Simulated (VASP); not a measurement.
A run of VASP 6.6.1 is set up as follows.

Contents of INCAR:

```
  PREC = Accurate
  ENCUT = 520
  EDIFF = 1E-6
  ISMEAR = 0
  SIGMA = 0.1
  LREAL = F
  LASPH = T
  NELM = 100
  ALGO = Fast
  ISIF = 2
  LWAVE = F
  LCHARG = F
  LDIPOL = T
  IDIPOL = 3
  DIPOL = 0.5 0.5 0.500
  GGA = PE
  IVDW = 12
  NBANDS = 20
```

File KPOINTS:

```
Automatic mesh
0
Gamma
  6 6 1
```

File POSCAR:

```
Te2W
1.0
    3.5098389235      0.0000000000      0.0000000000
   -1.7549194617      3.0396096709      0.0000000000
    0.0000000000      0.0000000000     32.0000000000
W Te
1 2
Direct
    0.0000000000      0.0000000000      0.5000000000
    0.3333333333      0.6666666667      0.5570032083
    0.3333333333      0.6666666667      0.4429967917
```

Potentials or basis: VASP PAW PBE potentials, release 64 (W_sv, Te).

Launch:

```sh
$ cat potpaw_PBE.64/W_sv/POTCAR potpaw_PBE.64/Te/POTCAR > POTCAR
$ mpirun -np 1 vasp_std > vasp.out
```

Task: Estimate the largest force.

Result: 0.017 eV/Å.

Task: What does it give for the band gap on the k mesh?

Result: 1.19 eV, direct.

Forces in eV/Å, atoms in the order of the input:
```
W    0.000  0.000  0.000
Te   0.000  0.000  0.017
Te   0.000  0.000 -0.017
```

Caveat: spin-orbit coupling is left out, which moves the levels of the heavy elements.

Cost: the PBE+D3(BJ) single point behind this (3 atoms in its input) took 85 s of wall time on one MPI rank of Intel Xeon 6975P-C (Granite Rapids). The host was shared, so the time is rough.
